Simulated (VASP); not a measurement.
# Initial- and final-state core-level shifts of Zn2Rh3, part 2 of 3

Wanted: the chemical shifts that photoemission would resolve in Zn2Rh3.

VASP 6.6.1, plane waves and PAW; the level of theory is named at each step.

So far. Step 2 (Relaxation): The forces on the free atoms are under 0.05 eV/Å.

**3. Initial state**

Level of this step: PBEsol; plane waves and PAW (Zn, Rh_pv) (VASP).

The cell without a hole gives, with ICORELEVEL = 1, the Kohn-Sham core levels of the initial state.

The input, INCAR:

```
SYSTEM = Zn2Rh3
PREC = Normal
ENCUT = 330
EDIFF = 1E-05
NELM = 120
ISMEAR = 0
SIGMA = 0.1
LREAL = Auto
ALGO = Fast
GGA = PS
NBANDS = 171
LASPH = .TRUE.
LORBIT = 11
LWAVE = .FALSE.
LCHARG = .FALSE.
KPAR = 2
NCORE = 4
ICORELEVEL = 1
ISIF = 0
LVHAR = .TRUE.
```

The input, POSCAR:

```
Zn2Rh3
1.0
    5.4164379439      0.0000000000      0.0000000000
    2.7082189719      4.6907728574      0.0000000000
    0.0000000000      0.0000000000     22.8450061240
Zn Rh
8 12
Direct
    0.0000000000      0.0000000000      0.6871256154
    0.5000000000      0.0000000000      0.6871256154
    0.0000000000      0.5000000000      0.6871256154
    0.5000000000      0.5000000000      0.6871256154
    0.8333333330      0.3333333330      0.3128743846
    0.3333333330      0.3333333330      0.3128743846
    0.8333333330      0.8333333330      0.3128743846
    0.3333333330      0.8333333330      0.3128743846
    0.8333333330      0.3333333330      0.5943131539
    0.3333333330      0.3333333330      0.5943131539
    0.8333333330      0.8333333330      0.5943131539
    0.3333333330      0.8333333330      0.5943131539
    0.1666666670      0.1666666670      0.5000000000
    0.6666666670      0.1666666670      0.5000000000
    0.1666666670      0.6666666670      0.5000000000
    0.6666666670      0.6666666670      0.5000000000
    0.0000000000      0.0000000000      0.4056868461
    0.5000000000      0.0000000000      0.4056868461
    0.0000000000      0.5000000000      0.4056868461
    0.5000000000      0.5000000000      0.4056868461
```

The input, KPOINTS:

```
Automatic mesh
0
Gamma
4 4 1
0 0 0
```

The projector-augmented-wave data sets are Zn and Rh_pv (PBE family, release 64).

Started as:

```bash
mpirun -np 8 vasp_std
```

Output:

```text
[banner, memory and clock lines left out]
running    8 mpi-ranks, on    1 nodes
 distrk:  each k-point on    4 cores,    2 groups
 distr:  one band on    4 cores,    1 groups

 POSCAR found type information on POSCAR ZnRh
 POSCAR found :  2 types and      20 ions
 [... a notice as in an earlier step ...]

 LDA part: xc-table for (Slater+PW92), standard interpolation
 POSCAR, INCAR and KPOINTS ok, starting setup
 FFT: planning ... GRIDC
 FFT: planning ... GRID_SOFT
 FFT: planning ... GRID
 WAVECAR not read
 entering main loop
       N       E                     dE             d eps       ncg     rms          rms(c)
DAV:   1     0.277302016403E+04    0.27730E+04   -0.12385E+05  1560   0.139E+03
DAV:   2     0.141936987526E+03   -0.26311E+04   -0.25392E+04  1368   0.453E+02
DAV:   3    -0.108438394878E+03   -0.25038E+03   -0.22968E+03  1460   0.149E+02
DAV:   4    -0.118908447096E+03   -0.10470E+02   -0.10265E+02  1464   0.321E+01
DAV:   5    -0.119086258051E+03   -0.17781E+00   -0.17752E+00  1736   0.352E+00    0.374E+01
RMM:   6    -0.110810814278E+03    0.82754E+01   -0.24415E+01  1530   0.162E+01    0.164E+01
RMM:   7    -0.113006918092E+03   -0.21961E+01   -0.13157E+01  1483   0.114E+01    0.135E+01
RMM:   8    -0.110146859174E+03    0.28601E+01   -0.32471E+00  1540   0.544E+00    0.911E+00
RMM:   9    -0.109753627002E+03    0.39323E+00   -0.16338E+00  1486   0.302E+00    0.726E+00
RMM:  10    -0.109253266211E+03    0.50036E+00   -0.26906E-01  1435   0.138E+00    0.123E+00
RMM:  11    -0.109233823843E+03    0.19442E-01   -0.32904E-02  1509   0.463E-01    0.433E-01
RMM:  12    -0.109234295902E+03   -0.47206E-03   -0.62041E-03  1564   0.211E-01    0.146E-01
RMM:  13    -0.109234251056E+03    0.44846E-04   -0.15030E-03  1594   0.129E-01    0.641E-02
RMM:  14    -0.109234276436E+03   -0.25381E-04   -0.43350E-04  1612   0.557E-02    0.237E-02
RMM:  15    -0.109234308519E+03   -0.32083E-04   -0.11527E-04  1489   0.263E-02    0.126E-02
RMM:  16    -0.109234359633E+03   -0.51114E-04   -0.34505E-05  1058   0.132E-02    0.904E-03
RMM:  17    -0.109234379189E+03   -0.19556E-04   -0.11207E-05   945   0.804E-03    0.601E-03
RMM:  18    -0.109234385577E+03   -0.63878E-05   -0.58327E-06   885   0.575E-03
   1 F= -.10923439E+03 E0= -.10917407E+03  d E =-.120626E+00
```

Run time: 79 s. Hardware: 8 MPI ranks of Intel Xeon Platinum 8375C at 2.90GHz (Ice Lake), shared host; peak memory 1.3 GiB; 8.3 min of CPU time.

OUTCAR, selected parts (step 3):

```text
 Found      4 irreducible k-points:

   NELECT =     276.0000    total number of electrons

 the core state eigenenergies are
   1-  1s  -9520.2396  2s  -1153.7624  2p   -999.4203  3s   -124.6084  3p    -78.7598

   2-  1s  -9520.2396  2s  -1153.7624  2p   -999.4203  3s   -124.6084  3p    -78.7598

   3-  1s  -9520.2396  2s  -1153.7624  2p   -999.4203  3s   -124.6084  3p    -78.7598

   4-  1s  -9520.2396  2s  -1153.7624  2p   -999.4203  3s   -124.6084  3p    -78.7598

   5-  1s  -9520.2396  2s  -1153.7624  2p   -999.4203  3s   -124.6084  3p    -78.7598

   6-  1s  -9520.2396  2s  -1153.7624  2p   -999.4203  3s   -124.6084  3p    -78.7598

   7-  1s  -9520.2396  2s  -1153.7624  2p   -999.4203  3s   -124.6084  3p    -78.7598

   8-  1s  -9520.2396  2s  -1153.7624  2p   -999.4203  3s   -124.6084  3p    -78.7598

   9-  1s -23029.3446  2s  -3334.5312  2p  -2987.6176  3s   -591.7529  3p   -477.7486
       3d   -295.6046  4s    -77.0902
  10-  1s -23029.3446  2s  -3334.5312  2p  -2987.6176  3s   -591.7529  3p   -477.7486
       3d   -295.6046  4s    -77.0902
  11-  1s -23029.3446  2s  -3334.5312  2p  -2987.6176  3s   -591.7529  3p   -477.7486
       3d   -295.6046  4s    -77.0902
  12-  1s -23029.3446  2s  -3334.5312  2p  -2987.6176  3s   -591.7529  3p   -477.7486
       3d   -295.6046  4s    -77.0902
  13-  1s -23029.6725  2s  -3334.8744  2p  -2987.9603  3s   -592.0757  3p   -478.0715
       3d   -295.9304  4s    -77.3637
  14-  1s -23029.6725  2s  -3334.8744  2p  -2987.9603  3s   -592.0757  3p   -478.0715
       3d   -295.9304  4s    -77.3637
  15-  1s -23029.6725  2s  -3334.8744  2p  -2987.9603  3s   -592.0757  3p   -478.0715
       3d   -295.9304  4s    -77.3637
  16-  1s -23029.6725  2s  -3334.8744  2p  -2987.9603  3s   -592.0757  3p   -478.0715
       3d   -295.9304  4s    -77.3637
  17-  1s -23029.3446  2s  -3334.5312  2p  -2987.6176  3s   -591.7529  3p   -477.7486
       3d   -295.6046  4s    -77.0902
  18-  1s -23029.3446  2s  -3334.5312  2p  -2987.6176  3s   -591.7529  3p   -477.7486
       3d   -295.6046  4s    -77.0902
  19-  1s -23029.3446  2s  -3334.5312  2p  -2987.6176  3s   -591.7529  3p   -477.7486
       3d   -295.6046  4s    -77.0902
  20-  1s -23029.3446  2s  -3334.5312  2p  -2987.6176  3s   -591.7529  3p   -477.7486
       3d   -295.6046  4s    -77.0902

 E-fermi :   1.5731

 k-point     1 :       0.0000    0.0000    0.0000
  band No.  band energies     occupation
    ...
    130       0.9028      2.00000
    131       1.4700      1.85534
    132       1.6151      0.55287
    133       1.6151      0.55281
    134       1.6151      0.55281
    135       1.7568      0.00938
    136       1.7568      0.00937
    137       2.0771      0.00000
    138       2.0771      0.00000
    139       2.0771      0.00000
    ...

 k-point     2 :       0.2500   -0.0000    0.0000
  band No.  band energies     occupation
    ...
    133       0.9537      2.00000
    134       1.3064      1.99984
    135       1.3297      1.99942
    136       1.3297      1.99942
    137       1.5921      0.78811
    138       1.7596      0.00835
    139       1.7872      0.00246
    140       1.8388      0.00017
    141       1.8608      0.00005
    142       1.8785      0.00002
    ...

 POSITION                                       TOTAL-FORCE (eV/Angst)
 -----------------------------------------------------------------------------------
      0.00000      0.00000     15.69739         0.000000     -0.000000     -0.029781
      2.70822      0.00000     15.69739        -0.000000     -0.000000     -0.029781
      1.35411      2.34539     15.69739         0.000000      0.000000     -0.029781
      4.06233      2.34539     15.69739        -0.000000      0.000000     -0.029781
      5.41644      1.56359      7.14762        -0.000000     -0.000000      0.029781
      2.70822      1.56359      7.14762         0.000000      0.000000      0.029781
      6.77055      3.90898      7.14762         0.000000      0.000000      0.029781
      4.06233      3.90898      7.14762        -0.000000     -0.000000      0.029781
      5.41644      1.56359     13.57709        -0.000000      0.000000      0.021940
      2.70822      1.56359     13.57709         0.000000     -0.000000      0.021940
      6.77055      3.90898     13.57709        -0.000000      0.000000      0.021940
      4.06233      3.90898     13.57709        -0.000000     -0.000000      0.021940
      1.35411      0.78180     11.42250         0.000000     -0.000000     -0.000000
      4.06233      0.78180     11.42250         0.000000     -0.000000     -0.000000
      2.70822      3.12718     11.42250         0.000000      0.000000     -0.000000
      5.41644      3.12718     11.42250         0.000000      0.000000     -0.000000
      0.00000      0.00000      9.26792         0.000000     -0.000000     -0.021940
      2.70822      0.00000      9.26792         0.000000      0.000000     -0.021940
      1.35411      2.34539      9.26792         0.000000     -0.000000     -0.021940
      4.06233      2.34539      9.26792         0.000000      0.000000     -0.021940
 -----------------------------------------------------------------------------------
    total drift:                                0.000001      0.000001      0.000001

  FREE ENERGIE OF THE ION-ELECTRON SYSTEM (eV)
  ---------------------------------------------------
  free  energy   TOTEN  =      -109.2343855767 eV

  energy  without entropy=     -109.1137597675  energy(sigma->0) =     -109.17407267

 total charge
# of ion       s       p       d       tot
------------------------------------------
    1        0.596   0.439   9.730  10.766
    2        0.596   0.439   9.730  10.766
    3        0.596   0.439   9.730  10.766
    4        0.596   0.439   9.730  10.766
    5        0.596   0.439   9.730  10.766
    6        0.596   0.439   9.730  10.766
    7        0.596   0.439   9.730  10.766
    8        0.596   0.439   9.730  10.766
    9        0.398   6.289   7.111  13.798
   10        0.398   6.289   7.111  13.798
   11        0.398   6.289   7.111  13.798
   12        0.398   6.289   7.111  13.798
   13        0.404   6.306   7.051  13.761
   14        0.404   6.306   7.051  13.761
   15        0.404   6.306   7.051  13.761
   16        0.404   6.306   7.051  13.761
   17        0.398   6.289   7.111  13.798
   18        0.398   6.289   7.111  13.798
   19        0.398   6.289   7.111  13.798
   20        0.398   6.289   7.111  13.798
--------------------------------------------------
tot          9.569  79.049 162.936 251.554

[... 8 parts as in an earlier step ...]

[... 3 further parts left out ...]
```

These are scalar-relativistic Kohn-Sham levels of the ground state, with no core hole, so they are not binding energies.

The two shallowest core shells; atoms whose shallowest level rounds to another's at 0.01 eV are left out. Core levels, by row:

```tsv
atom	shell	level below the Fermi level (eV)
Zn1	3s	126.2
Zn1	3p	80.33
Rh9	3d	297.2
Rh9	4s	78.66
Rh13	3d	297.5
Rh13	4s	78.94
```

**4. Core hole, atom Zn4, shell 2p**

This step: final-state core hole with the electron kept at the Fermi level, PBEsol; plane waves and PAW (Zn, Zn, Rh_pv) (VASP 6.6.1).

A core electron of Zn4 (2p) is moved to the Fermi level; this atom comes first in POSCAR as a species of its own.

INCAR: that of step 3 with these lines changed.

```diff
@@ -12,3 +12,2 @@
 LASPH = .TRUE.
-LORBIT = 11
 LWAVE = .FALSE.
@@ -17,4 +16,7 @@
 NCORE = 4
-ICORELEVEL = 1
+ICORELEVEL = 2
+CLNT = 1
+CLN = 2
+CLL = 1
+CLZ = 1
 ISIF = 0
-LVHAR = .TRUE.
```

POSCAR: that of step 3 with these lines changed.

```diff
@@ -5,5 +5,6 @@
     0.0000000000      0.0000000000     22.8450061240
-Zn Rh
-8 12
+Zn Zn Rh
+1 7 12
 Direct
+    0.5000000000      0.5000000000      0.6871256154
     0.0000000000      0.0000000000      0.6871256154
@@ -11,3 +12,2 @@
     0.0000000000      0.5000000000      0.6871256154
-    0.5000000000      0.5000000000      0.6871256154
     0.8333333330      0.3333333330      0.3128743846
```

KPOINTS is that of step 3.

The projector-augmented-wave data sets are Zn, Zn and Rh_pv (PBE family, release 64).

Started as:

```bash
mpirun -np 8 vasp_std
```

Output:

```text
[banner, memory and clock lines left out]
running    8 mpi-ranks, on    1 nodes
 distrk:  each k-point on    4 cores,    2 groups
 distr:  one band on    4 cores,    1 groups

 POSCAR found type information on POSCAR ZnZnRh
 POSCAR found :  3 types and      20 ions
 [... a notice as in an earlier step ...]

 LDA part: xc-table for (Slater+PW92), standard interpolation
 POSCAR, INCAR and KPOINTS ok, starting setup
 FFT: planning ... GRIDC
 FFT: planning ... GRID_SOFT
 FFT: planning ... GRID
 WAVECAR not read
 entering main loop
       N       E                     dE             d eps       ncg     rms          rms(c)
DAV:   1     0.251509619317E+04    0.25151E+04   -0.12427E+05  1560   0.142E+03
DAV:   2    -0.185670018640E+03   -0.27008E+04   -0.26098E+04  1376   0.462E+02
DAV:   3    -0.439318373643E+03   -0.25365E+03   -0.23379E+03  1444   0.151E+02
DAV:   4    -0.450043578136E+03   -0.10725E+02   -0.10498E+02  1480   0.323E+01
DAV:   5    -0.450243297249E+03   -0.19972E+00   -0.19935E+00  1696   0.376E+00    0.496E+01
RMM:   6    -0.441796054738E+03    0.84472E+01   -0.24345E+01  1548   0.159E+01    0.244E+01
RMM:   7    -0.468657915304E+03   -0.26862E+02   -0.26289E+01  1545   0.148E+01    0.447E+01
RMM:   8    -0.448511697369E+03    0.20146E+02   -0.12572E+01  1521   0.870E+00    0.234E+01
RMM:   9    -0.442016378520E+03    0.64953E+01   -0.36766E+00  1538   0.456E+00    0.139E+01
RMM:  10    -0.439914959243E+03    0.21014E+01   -0.28503E+00  1534   0.410E+00    0.661E+00
RMM:  11    -0.439605564230E+03    0.30940E+00   -0.34980E-01  1541   0.149E+00    0.212E+00
RMM:  12    -0.439633441904E+03   -0.27878E-01   -0.15207E-01  1484   0.922E-01    0.272E+00
RMM:  13    -0.439569530910E+03    0.63911E-01   -0.70506E-02  1483   0.684E-01    0.114E+00
RMM:  14    -0.439570425995E+03   -0.89508E-03   -0.21920E-02  1480   0.363E-01    0.106E+00
RMM:  15    -0.439563059085E+03    0.73669E-02   -0.11211E-02  1489   0.284E-01    0.554E-01
RMM:  16    -0.439562525943E+03    0.53314E-03   -0.18153E-03  1531   0.118E-01    0.347E-01
RMM:  17    -0.439562060643E+03    0.46530E-03   -0.13024E-03  1501   0.974E-02    0.219E-01
RMM:  18    -0.439561863559E+03    0.19708E-03   -0.51102E-04  1437   0.588E-02    0.159E-01
RMM:  19    -0.439561714924E+03    0.14863E-03   -0.18235E-04  1458   0.396E-02    0.411E-02
RMM:  20    -0.439561727444E+03   -0.12520E-04   -0.49884E-05  1224   0.178E-02    0.242E-02
RMM:  21    -0.439561742057E+03   -0.14613E-04   -0.15008E-05   962   0.109E-02    0.137E-02
RMM:  22    -0.439561755071E+03   -0.13014E-04   -0.92229E-06   937   0.706E-03    0.110E-02
RMM:  23    -0.439561759223E+03   -0.41521E-05   -0.27413E-06   876   0.453E-03
   1 F= -.43956176E+03 E0= -.43951240E+03  d E =-.987263E-01
```

The job ended after 94 s (8 MPI ranks; peak memory 1.3 GiB; 9.8 min of CPU time).

Parts of OUTCAR (step 4):

```text
 Subroutine GETGRP returns: Found  6 space group operations
 (whereof  2 operations were pure point group operations)

The static configuration has the point symmetry C_1h.
 The point group associated with its full space group is C_3v.

 Found      4 irreducible k-points:

   NELECT =     277.0000    total number of electrons

 the core state eigenenergies are
   1-  1s  -9643.3733  2s  -1221.2716  2p  -1075.6763  3s   -140.3943  3p    -94.2255

   2-  1s  -9520.3507  2s  -1153.8780  2p   -999.5354  3s   -124.7248  3p    -78.8761

   3-  1s  -9520.3507  2s  -1153.8780  2p   -999.5354  3s   -124.7248  3p    -78.8761

   4-  1s  -9520.3507  2s  -1153.8780  2p   -999.5354  3s   -124.7248  3p    -78.8761

   5-  1s  -9520.1606  2s  -1153.6829  2p   -999.3408  3s   -124.5305  3p    -78.6820

   6-  1s  -9520.1606  2s  -1153.6829  2p   -999.3408  3s   -124.5305  3p    -78.6820

   7-  1s  -9520.1507  2s  -1153.6738  2p   -999.3317  3s   -124.5182  3p    -78.6695

   8-  1s  -9520.1606  2s  -1153.6829  2p   -999.3408  3s   -124.5305  3p    -78.6820

   9-  1s -23029.2454  2s  -3334.4340  2p  -2987.5201  3s   -591.6611  3p   -477.6569
       3d   -295.5123  4s    -77.0110
  10-  1s -23029.2454  2s  -3334.4340  2p  -2987.5201  3s   -591.6611  3p   -477.6569
       3d   -295.5123  4s    -77.0110
  11-  1s -23029.2353  2s  -3334.4214  2p  -2987.5078  3s   -591.6468  3p   -477.6426
       3d   -295.4981  4s    -76.9919
  12-  1s -23029.2454  2s  -3334.4340  2p  -2987.5201  3s   -591.6611  3p   -477.6569
       3d   -295.5123  4s    -77.0110
  13-  1s -23029.5259  2s  -3334.7259  2p  -2987.8118  3s   -591.9324  3p   -477.9282
       3d   -295.7864  4s    -77.2315
  14-  1s -23029.5726  2s  -3334.7736  2p  -2987.8595  3s   -591.9762  3p   -477.9719
       3d   -295.8307  4s    -77.2669
  15-  1s -23029.5726  2s  -3334.7736  2p  -2987.8595  3s   -591.9762  3p   -477.9719
       3d   -295.8307  4s    -77.2669
  16-  1s -23029.5726  2s  -3334.7736  2p  -2987.8595  3s   -591.9762  3p   -477.9719
       3d   -295.8307  4s    -77.2669
  17-  1s -23029.2304  2s  -3334.4156  2p  -2987.5021  3s   -591.6389  3p   -477.6347
       3d   -295.4904  4s    -76.9799
  18-  1s -23029.2304  2s  -3334.4156  2p  -2987.5021  3s   -591.6389  3p   -477.6347
       3d   -295.4904  4s    -76.9799
  19-  1s -23029.2304  2s  -3334.4156  2p  -2987.5021  3s   -591.6389  3p   -477.6347
       3d   -295.4904  4s    -76.9799
  20-  1s -23029.2281  2s  -3334.4132  2p  -2987.4997  3s   -591.6369  3p   -477.6326
       3d   -295.4882  4s    -76.9787

 E-fermi :   1.6892

 k-point     1 :       0.0000    0.0000    0.0000
  band No.  band energies     occupation
    ...
    130       0.9530      2.00000
    131       1.4381      1.99962
    132       1.6964      0.91817
    133       1.6964      0.91813
    134       1.6993      0.88585
    135       1.7649      0.28437
    136       1.8431      0.02948
    137       1.8431      0.02948
    138       2.1107      0.00000
    139       2.1107      0.00000
    ...

 k-point     2 :       0.2500   -0.0000    0.0000
  band No.  band energies     occupation
    ...
    133       1.0038      2.00000
    134       1.3947      1.99997
    135       1.4115      1.99991
    136       1.4144      1.99990
    137       1.6903      0.98756
    138       1.8451      0.02745
    139       1.8553      0.01882
    140       1.8745      0.00877
    141       1.8864      0.00528
    142       1.9052      0.00225
    ...

 POSITION                                       TOTAL-FORCE (eV/Angst)
 -----------------------------------------------------------------------------------
      4.06233      2.34539     15.69739         0.000000     -0.000000     -0.186450
      0.00000      0.00000     15.69739        -0.021382     -0.012345     -0.059104
      2.70822      0.00000     15.69739         0.021382     -0.012345     -0.059104
      1.35411      2.34539     15.69739        -0.000000      0.024689     -0.059104
      5.41644      1.56359      7.14762         0.003090     -0.001784      0.039942
      2.70822      1.56359      7.14762        -0.003090     -0.001784      0.039942
      6.77055      3.90898      7.14762         0.000000     -0.000000      0.045368
      4.06233      3.90898      7.14762        -0.000000      0.003568      0.039942
      5.41644      1.56359     13.57709        -0.046111      0.026622      0.121930
      2.70822      1.56359     13.57709         0.046111      0.026622      0.121930
      6.77055      3.90898     13.57709         0.000000     -0.000000      0.058110
      4.06233      3.90898     13.57709         0.000000     -0.053245      0.121930
      1.35411      0.78180     11.42250         0.000000     -0.000000     -0.060543
      4.06233      0.78180     11.42250         0.000000     -0.001722      0.005057
      2.70822      3.12718     11.42250        -0.001491      0.000861      0.005057
      5.41644      3.12718     11.42250         0.001491      0.000861      0.005057
      0.00000      0.00000      9.26792         0.000612      0.000353     -0.044220
      2.70822      0.00000      9.26792        -0.000612      0.000353     -0.044220
      1.35411      2.34539      9.26792         0.000000     -0.000706     -0.044220
      4.06233      2.34539      9.26792         0.000000     -0.000000     -0.047300
 -----------------------------------------------------------------------------------
    total drift:                               -0.000054     -0.000031     -0.001767

  FREE ENERGIE OF THE ION-ELECTRON SYSTEM (eV)
  ---------------------------------------------------
  free  energy   TOTEN  =      -439.5617592233 eV

  energy  without entropy=     -439.4630329729  energy(sigma->0) =     -439.51239610

[... 6 parts as in an earlier step ...]

[... 3 further parts left out ...]
```

This run has no spin polarisation.

Numbers from this step:

| Property | Result |
| --- | --- |
| free energy (TOTEN) | -439.5618 eV |
| energy at zero smearing | -439.5124 eV |
| Fermi energy | 1.689 eV |

This is the reference for holes on Zn.

(Continued in part 3 of 3.)

[Lines on the potential files, build, host, timing and source positions are cut from VASP's logs without a mark.]

[Logs are printed without paths, hosts, clocks, repeated set-up lines and the standing remarks that a program may print on its own settings, such as how far it seeks lower states.]

[Hosts, paths, dates, database ids (printed as entryN), source tags and the programs' standing remarks are cut or masked in the printed files.]
